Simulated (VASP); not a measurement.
# Pd (Palladium): structure and properties in VASP, part 3 of 4

What structure does Pd (Palladium) take at this level, and what are its properties? The start is a cell from a database of measured crystal structures.

VASP 6.6.1; LDA; plane waves and PAW (Pd).

So far. Step 4 (Density, ELF and potential (LDA)): In this run the pressure is -0.02 GPa, small enough to go on. Step 5 (Band structure (LDA)): There is no gap at this level.

## 6. Total and projected DOS (LDA)

Here the states are counted by energy and projected on the atoms. The mesh is finer than in the run before.

Contents of INCAR:

```
SYSTEM = Pd
PREC = Accurate
ENCUT = 400
EDIFF = 1E-06
NELM = 100
ISMEAR = -5
SIGMA = 0.2
LREAL = .FALSE.
ALGO = Normal
GGA = CA
NBANDS = 16
LASPH = .TRUE.
LORBIT = 11
LWAVE = .FALSE.
LCHARG = .FALSE.
KPAR = 2
NEDOS = 2001
```

Contents of POSCAR:

```
Pd
1.0
    0.0000000000      1.9187192805      1.9187192805
    1.9187192805      0.0000000000      1.9187192805
    1.9187192805      1.9187192805      0.0000000000
Pd
1
Direct
    0.0000000000      0.0000000000      0.0000000000
```

Contents of KPOINTS:

```
Automatic mesh
0
Gamma
15 15 15
0 0 0
```

Potentials, in the order of the species: Pd (LDA family, release 64).

The run is started by

```console
$ mpirun -np 2 vasp_std
```

Log:

```text
[... set-up lines as in an earlier step ...]
 entering main loop
       N       E                     dE             d eps       ncg     rms          rms(c)
DAV:   1     0.382076238110E+02    0.38208E+02   -0.39326E+03  3920   0.468E+02
DAV:   2    -0.617322877465E+01   -0.44381E+02   -0.42590E+02  5184   0.136E+02
DAV:   3    -0.684499541186E+01   -0.67177E+00   -0.67141E+00  4832   0.166E+01
DAV:   4    -0.684639946328E+01   -0.14041E-02   -0.14037E-02  4880   0.815E-01
DAV:   5    -0.684640551331E+01   -0.60500E-05   -0.60400E-05  4808   0.458E-02    0.918E+00
DAV:   6    -0.651735690634E+01    0.32905E+00   -0.11689E+00  5536   0.636E+00    0.431E+00
DAV:   7    -0.650081088147E+01    0.16546E-01   -0.16660E-02  5320   0.688E-01    0.221E+00
DAV:   8    -0.649514530313E+01    0.56656E-02   -0.14349E-03  5576   0.260E-01    0.127E-01
DAV:   9    -0.649512478248E+01    0.20521E-04   -0.36620E-05  4312   0.397E-02    0.124E-02
DAV:  10    -0.649512757667E+01   -0.27942E-05   -0.14302E-06  5536   0.712E-03    0.836E-03
DAV:  11    -0.649512733981E+01    0.23686E-06   -0.31949E-08  3456   0.127E-03
   1 F= -.64951273E+01 E0= -.64951273E+01  d E =0.000000E+00
 -----------------------------------------------------------------------------
|                                                                             |
|           W    W    AA    RRRRR   N    N  II  N    N   GGGG   !!!           |
|           W    W   A  A   R    R  NN   N  II  NN   N  G    G  !!!           |
|           W    W  A    A  R    R  N N  N  II  N N  N  G       !!!           |
|           W WW W  AAAAAA  RRRRR   N  N N  II  N  N N  G  GGG   !            |
|           WW  WW  A    A  R   R   N   NN  II  N   NN  G    G                |
|           W    W  A    A  R    R  N    N  II  N    N   GGGG   !!!           |
|                                                                             |
|     Tetrahedron method does not include variations of the Fermi             |
|     occupations, so forces and stress will be inaccurate. We suggest        |
|     using a different smearing scheme ISMEAR = 1 or 2 for metals in         |
|     relaxations.                                                            |
|                                                                             |
 -----------------------------------------------------------------------------
```

Run time: 5.2 s. Hardware: 2 MPI ranks of Intel Xeon 6975P-C (Granite Rapids), shared host; peak memory 0.23 GiB; 8.2 s of CPU time.

Parts of OUTCAR (step 6):

```text
   k-points           NKPTS =    120   k-points in BZ     NKDIM =    120   number of bands    NBANDS=     16

   NELECT =      10.0000    total number of electrons

 E-fermi :  10.3307

 k-point     1 :       0.0000    0.0000    0.0000
  band No.  band energies     occupation
    ...
      2       7.2751      2.00000
      3       7.2751      2.00000
      4       7.2751      2.00000
      5       9.0423      2.00000
      6       9.0423      2.00000
      7      27.4876      0.00000
      8      32.4569      0.00000
      9      32.4569      0.00000
     10      32.4569      0.00000
     11      35.9727      0.00000
    ...

  Total        0.0063680      0.0063680      0.0063680     -0.0000000      0.0000000      0.0000000
  in kB        0.7221823      0.7221823      0.7221823     -0.0000000      0.0000000      0.0000000
  external PRESSURE =       0.7221823 kB  Pullay stress =       0.0000000 kB

  FREE ENERGIE OF THE ION-ELECTRON SYSTEM (eV)
  ---------------------------------------------------
  free  energy   TOTEN  =        -6.4951273398 eV

  energy  without entropy=       -6.4951273398  energy(sigma->0) =       -6.49512734

[... 7 parts as in an earlier step ...]

[... 10 further parts left out ...]
```

With tetrahedra the forces and stress of a metal are not exact derivatives of the energy.

Numbers from this step:

- irreducible k-points: 120
- free energy (TOTEN): -6.495 eV
- Fermi energy: 10.33 eV
- pressure: 0.07222 GPa
- DOS at the Fermi level: 2.326 states/eV/cell

The density of states has structure finer than the step of the table below, so its rows give means over 0.5 eV, whole bins alone (the curve runs from -9.67 to 7.96 eV). Peaks (eV: height): total -4.98: 2.50, -2.74: 3.35, -1.42: 1.97, -0.09: 2.91; Pd d -4.91: 1.91, -2.74: 3.00, -1.42: 1.80, -0.09: 2.82; Pd p -4.98: 0.123, -4.00: 0.135, -2.81: 0.211, -2.18: 0.154; Pd s -4.98: 0.312, -2.81: 0.0837, 7.82: 0.170.

States under -9.7 eV and over 8.0 eV are left out. Density of states against energy, zero at the Fermi level; means over each step; values in states/eV/cell:

```tsv
energy (eV)	total	Pd d	Pd p	Pd s
-8.0	0	0	0	0
-7.5	0.0124	0	2.7e-4	0.00979
-7.0	0.0548	5.4e-4	0.00271	0.0413
-6.5	0.0906	0.00347	0.00754	0.0635
-6.0	0.146	0.0180	0.0154	0.0889
-5.5	0.934	0.600	0.0432	0.210
-5.0	2.10	1.59	0.104	0.260
-4.5	1.67	1.37	0.0982	0.0935
-4.0	1.45	1.22	0.111	0.0284
-3.5	1.52	1.33	0.0888	0.0296
-3.0	2.19	1.88	0.153	0.0550
-2.5	1.96	1.71	0.128	0.0414
-2.0	1.61	1.40	0.115	0.0276
-1.5	1.84	1.67	0.0814	0.0245
-1.0	1.51	1.39	0.0582	0.0187
-0.5	1.63	1.53	0.0432	0.0196
0.0	2.07	1.99	0.0295	0.0166
0.5	0.329	0.265	0.0327	0.0207
1.0	0.229	0.138	0.0511	0.0262
1.5	0.246	0.133	0.0669	0.0293
2.0	0.241	0.117	0.0760	0.0303
2.5	0.245	0.111	0.0855	0.0309
3.0	0.251	0.105	0.0965	0.0303
3.5	0.250	0.0947	0.106	0.0289
4.0	0.245	0.0891	0.109	0.0273
4.5	0.236	0.0830	0.110	0.0249
5.0	0.214	0.0726	0.103	0.0220
5.5	0.198	0.0653	0.0979	0.0197
6.0	0.184	0.0590	0.0933	0.0172
6.5	0.151	0.0476	0.0793	0.0131
7.0	0.120	0.0371	0.0654	0.00900
7.5	0.111	0.0381	0.0412	0.0252
```

The finer mesh and the other smearing move the Fermi level by -0.04 eV from the 10×10×10 run, a small shift, which tests the Fermi level alone. Of the states within 0.3 eV of the Fermi level, the largest shares in the PAW spheres are Pd d 96 %. The rest lies in smaller channels or between the spheres.

## 7. Volume scan with LDA, volume scale 0.94

An equation of state needs energies on both sides of the minimum, all on one mesh and cutoff.

Contents of INCAR:

```
SYSTEM = Pd
PREC = Accurate
ENCUT = 400
EDIFF = 1E-06
NELM = 100
ISMEAR = 1
SIGMA = 0.2
LREAL = .FALSE.
ALGO = Normal
GGA = CA
NBANDS = 11
LASPH = .TRUE.
LORBIT = 11
LWAVE = .FALSE.
LCHARG = .FALSE.
KPAR = 2
ISIF = 2
```

Contents of POSCAR:

```
Pd
1.0
    0.0000000000      1.8795507537      1.8795507537
    1.8795507537      0.0000000000      1.8795507537
    1.8795507537      1.8795507537      0.0000000000
Pd
1
Direct
    0.0000000000      0.0000000000      0.0000000000
```

Contents of KPOINTS:

```
Automatic mesh
0
Gamma
10 10 10
0 0 0
```

The run is started by

```console
$ mpirun -np 2 vasp_std
```

Log:

```text
[... set-up lines as in an earlier step ...]
 entering main loop
       N       E                     dE             d eps       ncg     rms          rms(c)
DAV:   1     0.313382189899E+02    0.31338E+02   -0.44055E+03  1074   0.696E+02
DAV:   2    -0.642706848870E+01   -0.37765E+02   -0.36504E+02  1171   0.160E+02
DAV:   3    -0.680653387843E+01   -0.37947E+00   -0.37870E+00  1243   0.175E+01
DAV:   4    -0.680790452781E+01   -0.13706E-02   -0.13705E-02  1282   0.110E+00
DAV:   5    -0.680791579345E+01   -0.11266E-04   -0.11265E-04  1345   0.928E-02    0.110E+01
DAV:   6    -0.649227141983E+01    0.31564E+00   -0.11121E+00  1292   0.870E+00    0.530E+00
DAV:   7    -0.646966975600E+01    0.22602E-01   -0.38773E-02  1387   0.135E+00    0.243E+00
DAV:   8    -0.646338449996E+01    0.62853E-02   -0.23194E-03  1291   0.480E-01    0.116E-01
DAV:   9    -0.646337601212E+01    0.84878E-05   -0.52975E-05  1278   0.638E-02    0.151E-02
DAV:  10    -0.646338209884E+01   -0.60867E-05   -0.28913E-06  1298   0.916E-03    0.545E-03
DAV:  11    -0.646338204348E+01    0.55361E-07   -0.96977E-08   829   0.253E-03
   1 F= -.64633820E+01 E0= -.64633076E+01  d E =-.223416E-03
```

Wall time 2.2 s (2 MPI ranks); peak memory 0.2 GiB.

OUTCAR, selected parts (step 7):

```text
   ENCUT  =  400.0 eV  29.40 Ry    5.42 a.u.   4.33  4.33  4.33*2*pi/ulx,y,z

   NELECT =      10.0000    total number of electrons

 E-fermi :  11.5422

 k-point     1 :       0.0000    0.0000    0.0000
  band No.  band energies     occupation
    ...
      2       8.1248      2.00000
      3       8.1248      2.00000
      4       8.1248      2.00000
      5      10.0752      2.00000
      6      10.0752      2.00000
      7      28.6114      0.00000
      8      33.9445      0.00000
      9      33.9445      0.00000
     10      33.9445      0.00000
     11      36.9165      0.00000

  Total        1.3883815      1.3883815      1.3883815     -0.0000000      0.0000000      0.0000000
  in kB      167.5047884    167.5047884    167.5047884     -0.0000000      0.0000000      0.0000000
  external PRESSURE =     167.5047884 kB  Pullay stress =       0.0000000 kB

  FREE ENERGIE OF THE ION-ELECTRON SYSTEM (eV)
  ---------------------------------------------------
  free  energy   TOTEN  =        -6.4633820435 eV

  energy  without entropy=       -6.4631586278  energy(sigma->0) =       -6.46330757

[... 6 parts as in an earlier step ...]

[... 11 further parts left out ...]
```

The scan keeps the cell's shape and the fractional positions fixed.

This step gave:

| Item | Value |
| --- | --- |
| bands | 11 |
| irreducible k-points | 47 |
| free energy (TOTEN) | -6.463 eV |
| energy at zero smearing | -6.463 eV |
| Fermi energy | 11.54 eV |
| pressure | 16.75 GPa |

The pressure here is 16.75 GPa.

## 8. Volume scan with LDA, volume scale 0.96

INCAR is that of step 7.

Contents of POSCAR:

```
Pd
1.0
    0.0000000000      1.8927874627      1.8927874627
    1.8927874627      0.0000000000      1.8927874627
    1.8927874627      1.8927874627      0.0000000000
Pd
1
Direct
    0.0000000000      0.0000000000      0.0000000000
```

KPOINTS is that of step 7.

The run is started by

```console
$ mpirun -np 2 vasp_std
```

Log:

```text
[... set-up lines as in an earlier step ...]
 entering main loop
       N       E                     dE             d eps       ncg     rms          rms(c)
DAV:   1     0.343707978420E+02    0.34371E+02   -0.43993E+03  1050   0.681E+02
DAV:   2    -0.638004176759E+01   -0.40751E+02   -0.39360E+02  1187   0.165E+02
DAV:   3    -0.682923099061E+01   -0.44919E+00   -0.44782E+00  1241   0.188E+01
DAV:   4    -0.683084165463E+01   -0.16107E-02   -0.16105E-02  1262   0.118E+00
DAV:   5    -0.683085570584E+01   -0.14051E-04   -0.14052E-04  1369   0.103E-01    0.103E+01
DAV:   6    -0.651393897824E+01    0.31692E+00   -0.11663E+00  1286   0.885E+00    0.495E+00
DAV:   7    -0.649429679795E+01    0.19642E-01   -0.38827E-02  1381   0.130E+00    0.234E+00
DAV:   8    -0.648826295673E+01    0.60338E-02   -0.23120E-03  1296   0.485E-01    0.102E-01
DAV:   9    -0.648824631871E+01    0.16638E-04   -0.86488E-05  1302   0.812E-02    0.141E-02
DAV:  10    -0.648825189366E+01   -0.55750E-05   -0.33515E-06  1317   0.973E-03    0.731E-03
DAV:  11    -0.648825181764E+01    0.76018E-07   -0.72358E-08   871   0.213E-03
   1 F= -.64882518E+01 E0= -.64880614E+01  d E =-.571269E-03
```

Elapsed: 2 s, on 2 MPI ranks; peak memory 0.2 GiB; 2.6 s of CPU time.

From OUTCAR (step 8):

```text
   ENCUT  =  400.0 eV  29.40 Ry    5.42 a.u.   4.37  4.37  4.37*2*pi/ulx,y,z

   NELECT =      10.0000    total number of electrons

 E-fermi :  11.1351

 k-point     1 :       0.0000    0.0000    0.0000
  band No.  band energies     occupation
    ...
      2       7.8332      2.00000
      3       7.8332      2.00000
      4       7.8332      2.00000
      5       9.7184      2.00000
      6       9.7184      2.00000
      7      28.2255      0.00000
      8      33.4328      0.00000
      9      33.4328      0.00000
     10      33.4328      0.00000
     11      36.5975      0.00000

  Total        0.8837119      0.8837119      0.8837119     -0.0000000      0.0000000      0.0000000
  in kB      104.3964480    104.3964480    104.3964480     -0.0000000      0.0000000      0.0000000
  external PRESSURE =     104.3964480 kB  Pullay stress =       0.0000000 kB

 POSITION                                       TOTAL-FORCE (eV/Angst)
 -----------------------------------------------------------------------------------
      0.00000      0.00000      0.00000         0.000000      0.000000      0.000000
 -----------------------------------------------------------------------------------
    total drift:                               -0.000000      0.000000     -0.000000

  FREE ENERGIE OF THE ION-ELECTRON SYSTEM (eV)
  ---------------------------------------------------
  free  energy   TOTEN  =        -6.4882518176 eV

  energy  without entropy=       -6.4876805483  energy(sigma->0) =       -6.48806139

[... 5 parts as in an earlier step ...]

[... 11 further parts left out ...]
```

This step gave:

| Item | Value |
| --- | --- |
| free energy (TOTEN) | -6.488 eV |
| energy at zero smearing | -6.488 eV |
| Fermi energy | 11.14 eV |
| pressure | 10.44 GPa |

The pressure falls from 16.75 to 10.44 GPa.

The run ends at a pressure of 10.44 GPa.

## 9. Volume scan with LDA, volume scale 0.98

INCAR is that of step 8.

Contents of POSCAR:

```
Pd
1.0
    0.0000000000      1.9058415819      1.9058415819
    1.9058415819      0.0000000000      1.9058415819
    1.9058415819      1.9058415819      0.0000000000
Pd
1
Direct
    0.0000000000      0.0000000000      0.0000000000
```

KPOINTS is that of step 8.

The run is started by

```console
$ mpirun -np 2 vasp_std
```

Log:

```text
[... set-up lines as in an earlier step ...]
 entering main loop
       N       E                     dE             d eps       ncg     rms          rms(c)
DAV:   1     0.338842031495E+02    0.33884E+02   -0.42394E+03  1034   0.675E+02
DAV:   2    -0.639204954703E+01   -0.40276E+02   -0.38677E+02  1178   0.163E+02
DAV:   3    -0.684143120215E+01   -0.44938E+00   -0.44844E+00  1239   0.185E+01
DAV:   4    -0.684300579817E+01   -0.15746E-02   -0.15744E-02  1269   0.115E+00
[...]
DAV:   9    -0.650270275259E+01    0.18410E-04   -0.98352E-05  1334   0.849E-02    0.136E-02
DAV:  10    -0.650270784590E+01   -0.50933E-05   -0.33285E-06  1312   0.952E-03    0.778E-03
DAV:  11    -0.650270776656E+01    0.79344E-07   -0.83249E-08   868   0.226E-03
   1 F= -.65027078E+01 E0= -.65024037E+01  d E =-.912122E-03
```

Elapsed: 2 s, on 2 MPI ranks; peak memory 0.21 GiB.

From OUTCAR (step 9):

```text
  Total        0.4218944      0.4218944      0.4218944     -0.0000000      0.0000000      0.0000000
  in kB       48.8229433     48.8229433     48.8229433     -0.0000000      0.0000000      0.0000000
  external PRESSURE =      48.8229433 kB  Pullay stress =       0.0000000 kB

 POSITION                                       TOTAL-FORCE (eV/Angst)
 -----------------------------------------------------------------------------------
      0.00000      0.00000      0.00000        -0.000000     -0.000000     -0.000000
 -----------------------------------------------------------------------------------
    total drift:                               -0.000000     -0.000000     -0.000000

  FREE ENERGIE OF THE ION-ELECTRON SYSTEM (eV)
  ---------------------------------------------------
  free  energy   TOTEN  =        -6.5027077666 eV

  energy  without entropy=       -6.5017956443  energy(sigma->0) =       -6.50240373

[... 1 part as in an earlier step ...]

[... 2 further parts left out ...]
[key lines of the parts left out:]
E-fermi :  10.7458
```

The pressure falls from 10.44 to 4.88 GPa.

The run ends at a pressure of 4.88 GPa.

## 10. Volume scan with LDA, volume scale 1

INCAR is that of step 9.

Contents of POSCAR:

```
Pd
1.0
    0.0000000000      1.9187192805      1.9187192805
    1.9187192805      0.0000000000      1.9187192805
    1.9187192805      1.9187192805      0.0000000000
Pd
1
Direct
    0.0000000000      0.0000000000      0.0000000000
```

KPOINTS is that of step 9.

The run is started by

```console
$ mpirun -np 2 vasp_std
```

Log:

```text
[... set-up lines as in an earlier step ...]
 entering main loop
       N       E                     dE             d eps       ncg     rms          rms(c)
DAV:   1     0.326081706559E+02    0.32608E+02   -0.42855E+03  1058   0.675E+02
DAV:   2    -0.643020620279E+01   -0.39038E+02   -0.37698E+02  1169   0.160E+02
DAV:   3    -0.684398997157E+01   -0.41378E+00   -0.41259E+00  1240   0.179E+01
DAV:   4    -0.684561032331E+01   -0.16204E-02   -0.16201E-02  1267   0.115E+00
[...]
DAV:   9    -0.650798212218E+01    0.36673E-04   -0.18045E-04  1379   0.113E-01    0.131E-02
DAV:  10    -0.650798669384E+01   -0.45717E-05   -0.40171E-06  1316   0.105E-02    0.976E-03
DAV:  11    -0.650798659633E+01    0.97509E-07   -0.76158E-08   862   0.220E-03
   1 F= -.65079866E+01 E0= -.65075783E+01  d E =-.122481E-02
```

Elapsed: 2.2 s, on 2 MPI ranks; peak memory 0.19 GiB; 3 s of CPU time.

Parts of OUTCAR (step 10):

```text
  Total       -0.0011140     -0.0011140     -0.0011140     -0.0000000      0.0000000      0.0000000
  in kB       -0.1263398     -0.1263398     -0.1263398     -0.0000000      0.0000000      0.0000000
  external PRESSURE =      -0.1263398 kB  Pullay stress =       0.0000000 kB

 POSITION                                       TOTAL-FORCE (eV/Angst)
 -----------------------------------------------------------------------------------
      0.00000      0.00000      0.00000         0.000000      0.000000      0.000000
 -----------------------------------------------------------------------------------
    total drift:                                0.000000      0.000000     -0.000000

  FREE ENERGIE OF THE ION-ELECTRON SYSTEM (eV)
  ---------------------------------------------------
  free  energy   TOTEN  =        -6.5079865963 eV

  energy  without entropy=       -6.5067617841  energy(sigma->0) =       -6.50757833

[... 2 parts as in an earlier step ...]

[... 1 further part left out ...]
[key lines of the parts left out:]
E-fermi :  10.3731
```

The pressure falls from 4.88 to -0.01 GPa.

The run ends at a pressure of -0.01 GPa.

## 11. Volume scan with LDA, volume scale 1.02

INCAR is that of step 10.

Contents of POSCAR:

```
Pd
1.0
    0.0000000000      1.9314264010      1.9314264010
    1.9314264010      0.0000000000      1.9314264010
    1.9314264010      1.9314264010      0.0000000000
Pd
1
Direct
    0.0000000000      0.0000000000      0.0000000000
```

KPOINTS is that of step 10.

The run is started by

```console
$ mpirun -np 2 vasp_std
```

Log:

```text
[... set-up lines as in an earlier step ...]
 entering main loop
       N       E                     dE             d eps       ncg     rms          rms(c)
DAV:   1     0.333455538529E+02    0.33346E+02   -0.42532E+03  1034   0.668E+02
DAV:   2    -0.642549811869E+01   -0.39771E+02   -0.38240E+02  1169   0.162E+02
DAV:   3    -0.683799116768E+01   -0.41249E+00   -0.41163E+00  1245   0.180E+01
DAV:   4    -0.683957748587E+01   -0.15863E-02   -0.15862E-02  1264   0.114E+00
[...]
DAV:   9    -0.650502349085E+01    0.17321E-04   -0.11330E-04  1373   0.891E-02    0.120E-02
DAV:  10    -0.650502758002E+01   -0.40892E-05   -0.22955E-06  1300   0.980E-03    0.790E-03
DAV:  11    -0.650502749572E+01    0.84298E-07   -0.69639E-08   850   0.185E-03
   1 F= -.65050275E+01 E0= -.65045202E+01  d E =-.152175E-02
```

Wall time 2 s (2 MPI ranks); peak memory 0.2 GiB; 2.8 s of CPU time.

Parts of OUTCAR (step 11):

```text
  Total       -0.3894952     -0.3894952     -0.3894952      0.0000000      0.0000000      0.0000000
  in kB      -43.3060088    -43.3060088    -43.3060088      0.0000000      0.0000000      0.0000000
  external PRESSURE =     -43.3060088 kB  Pullay stress =       0.0000000 kB

 POSITION                                       TOTAL-FORCE (eV/Angst)
 -----------------------------------------------------------------------------------
      0.00000      0.00000      0.00000         0.000000     -0.000000      0.000000
 -----------------------------------------------------------------------------------
    total drift:                                0.000000     -0.000000     -0.000000

  FREE ENERGIE OF THE ION-ELECTRON SYSTEM (eV)
  ---------------------------------------------------
  free  energy   TOTEN  =        -6.5050274957 eV

  energy  without entropy=       -6.5035057499  energy(sigma->0) =       -6.50452025

[... 1 part as in an earlier step ...]

[... 2 further parts left out ...]
[key lines of the parts left out:]
E-fermi :  10.0162
```

The pressure falls from -0.01 to -4.33 GPa.

The run ends at a pressure of -4.33 GPa.

[end of part 3 of 4]

[Lines on the potential files, build, host, timing and source positions are cut from VASP's logs without a mark.]

[Logs are printed without paths, hosts, clocks, repeated set-up lines and the standing remarks that a program may print on its own settings, such as how far it seeks lower states.]

[Hosts, paths, dates, database ids (printed as entryN), source tags and the programs' standing remarks are cut or masked in the printed files.]

[A measured line is paired with the nearest computed mode of its activity, which favours agreement.]

[In band tables of VASP the shares of atoms and orbitals are scaled to a sum of 1 inside the atoms' spheres.]
